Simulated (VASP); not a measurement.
Output of a VASP run:

**OSZICAR**
```
...
DAV:   4    -0.211800339147E+02   -0.93151E-03   -0.93156E-03  2888   0.815E-01
DAV:   5    -0.211800342722E+02   -0.35757E-06   -0.35801E-06  2464   0.111E-02    0.603E+00
DAV:   6    -0.194891414006E+02    0.16909E+01   -0.35177E+00  2032   0.117E+01    0.262E+00
DAV:   7    -0.192356745576E+02    0.25347E+00   -0.12361E+00  2440   0.688E+00    0.810E-01
DAV:   8    -0.192312162098E+02    0.44583E-02   -0.28944E-02  2056   0.165E+00    0.241E-01
DAV:   9    -0.192301694448E+02    0.10468E-02   -0.66597E-03  2280   0.503E-01    0.577E-02
DAV:  10    -0.192301353849E+02    0.34060E-04   -0.20047E-04  2168   0.119E-01    0.302E-02
DAV:  11    -0.192301351761E+02    0.20878E-06   -0.48009E-06  2688   0.206E-02
   1 F= -.14978280E+02 E0= -.14978341E+02  d E =-.149783E+02
       N       E                     dE             d eps       ncg     rms          rms(c)
DAV:   1    -0.189508780098E+02    0.27926E+00   -0.79837E-01  1952   0.120E+01    0.603E-01
DAV:   2    -0.189453504791E+02    0.55275E-02   -0.89019E-03  2416   0.778E-01    0.324E-01
DAV:   3    -0.189434654847E+02    0.18850E-02   -0.32926E-03  2184   0.421E-01    0.650E-02
DAV:   4    -0.189433208935E+02    0.14459E-03   -0.21848E-04  2016   0.105E-01    0.319E-02
DAV:   5    -0.189433200886E+02    0.80490E-06   -0.31861E-06  2368   0.183E-02
   2 F= -.14974800E+02 E0= -.14974804E+02  d E =0.347972E-02
       N       E                     dE             d eps       ncg     rms          rms(c)
DAV:   1    -0.191164522601E+02   -0.17313E+00   -0.20200E-01  1944   0.592E+00    0.305E-01
DAV:   2    -0.191149503937E+02    0.15019E-02   -0.24686E-03  2408   0.400E-01    0.164E-01
DAV:   3    -0.191144562013E+02    0.49419E-03   -0.92546E-04  2200   0.218E-01    0.339E-02
DAV:   4    -0.191144174230E+02    0.38778E-04   -0.55454E-05  2008   0.528E-02    0.159E-02
DAV:   5    -0.191144171574E+02    0.26564E-06   -0.79805E-07  1744   0.920E-03
   3 F= -.15002375E+02 E0= -.15002369E+02  d E =-.240958E-01
       N       E                     dE             d eps       ncg     rms          rms(c)
DAV:   1    -0.191116517581E+02    0.27657E-02   -0.79461E-05  1952   0.116E-01    0.525E-03
DAV:   2    -0.191116511486E+02    0.60949E-06   -0.10751E-06  1896   0.828E-03
   4 F= -.15002374E+02 E0= -.15002368E+02  d E =-.240944E-01
       N       E                     dE             d eps       ncg     rms          rms(c)
DAV:   1    -0.191073482419E+02    0.43035E-02   -0.24609E-02  2528   0.141E+00    0.105E-01
DAV:   2    -0.191068595548E+02    0.48869E-03   -0.11204E-03  2256   0.250E-01    0.522E-02
DAV:   3    -0.191067615592E+02    0.97996E-04   -0.44334E-04  2248   0.139E-01    0.141E-02
DAV:   4    -0.191067589374E+02    0.26219E-05   -0.12472E-05  2064   0.320E-02    0.475E-03
DAV:   5    -0.191067587909E+02    0.14651E-06   -0.70016E-07  1496   0.623E-03
   5 F= -.15003079E+02 E0= -.15003139E+02  d E =-.704776E-03
       N       E                     dE             d eps       ncg     rms          rms(c)
DAV:   1    -0.191079973625E+02   -0.12384E-02   -0.10410E-03  2536   0.290E-01    0.211E-02
DAV:   2    -0.191079763299E+02    0.21033E-04   -0.48726E-05  2232   0.518E-02    0.104E-02
DAV:   3    -0.191079722382E+02    0.40917E-05   -0.19098E-05  2288   0.287E-02    0.282E-03
DAV:   4    -0.191079721370E+02    0.10122E-06   -0.47972E-07  1120   0.643E-03
   6 F= -.15003133E+02 E0= -.15003173E+02  d E =-.758678E-03
```

### OUTCAR
```
------------------------ aborting loop because EDIFF is reached ----------------------------------------
  FORCE on cell =-STRESS in cart. coord.  units (eV):
  Direction    XX          YY          ZZ          XY          YZ          ZX
  --------------------------------------------------------------------------------------
  Total        4.1220488      4.1220468      4.1161870      0.0000000      0.0000000     -0.0000000
  in kB      301.2577366    301.2575887    300.8293270      0.0000000      0.0000000     -0.0000000
  external PRESSURE =       1.1148841 kB  Pullay stress =     300.0000000 kB
  volume of cell :       21.92
      direct lattice vectors                 reciprocal lattice vectors
     1.437692404 -2.490155679  0.000000000     0.347779538 -0.200790659  0.000000000
     1.437692404  2.490155679 -0.000000000     0.347779538  0.200790659  0.000000000
    -0.000000000  0.000000000  3.061702821    -0.000000000  0.000000000  0.326615631
 POSITION                                       TOTAL-FORCE (eV/Angst)
 -----------------------------------------------------------------------------------
      0.00000     -0.00000      0.00000         0.000000     -0.000000      0.000000
      1.43769      0.83005      1.53085         0.000000      0.000000      0.000000
      1.43769     -0.83005      1.53085        -0.000000      0.000000      0.000000
 -----------------------------------------------------------------------------------
    total drift:                                0.000000     -0.000000      0.000000
  FREE ENERGIE OF THE ION-ELECTRON SYSTEM (eV)
  ---------------------------------------------------
  free  energy   TOTEN  =       -19.1079721370 eV

  energy  without entropy=      -19.1080939065  energy(sigma->0) =      -19.10801273
  enthalpy is  TOTEN    =       -15.0031326483 eV   P V=        4.1048394887

 reached required accuracy - stopping structural energy minimisation
```
(Selected blocks of OUTCAR.)

### POSCAR
```
AlB2
1
    1.4522202617    -2.5153187405     0.0000000000
    1.4522202617     2.5153187405     0.0000000000
    0.0000000000     0.0000000000     3.1082240743
Al B
1 2
Direct
  0.0000000000   0.0000000000   0.0000000000
  0.3333330000   0.6666670000   0.5000000000
  0.6666670000   0.3333330000   0.5000000000
```

Problem. Reconstruct the remaining input files.

Solution. This is not unique; one that fits is the input of the run itself, LDA (Ceperley-Alder, Perdew-Zunger), plane waves, VASP's LDA PAW potentials (set 64).

KPOINTS:
```
Automatic mesh
0
Gamma
12 12 10
0 0 0
```

INCAR:
```
# general
SYSTEM =AlB2
PREC   =Accurate
ENCUT  =620   # plane-wave cut-off (eV)
LREAL  =.FALSE.   # projection in real space or not
LASPH  =.TRUE.

# electronic loop
EDIFF  =1E-6   # SCF stop (eV)
NELM   =100   # most electronic steps
ALGO   =Normal

# smearing
ISMEAR =1
SIGMA  =0.1   # width (eV)

# ions
IBRION =2
NSW    =40
ISIF   =3
EDIFFG =-0.02   # ionic stop
PSTRESS=300   # kbar

# output
LWAVE  =.FALSE.
LCHARG =.FALSE.
```

POTCAR, in this order: Al B (LDA.64 set). Program: vasp_std.

Energy and stress use the plane-wave basis of the starting cell.

The compound is AlB2 in the AlB2 type structure. This run relaxes it under an external pressure of 30 GPa. Symmetry was kept, so distortions that lower it aren't found. The electron count is odd and the run is not spin-polarised, which forces a metal.
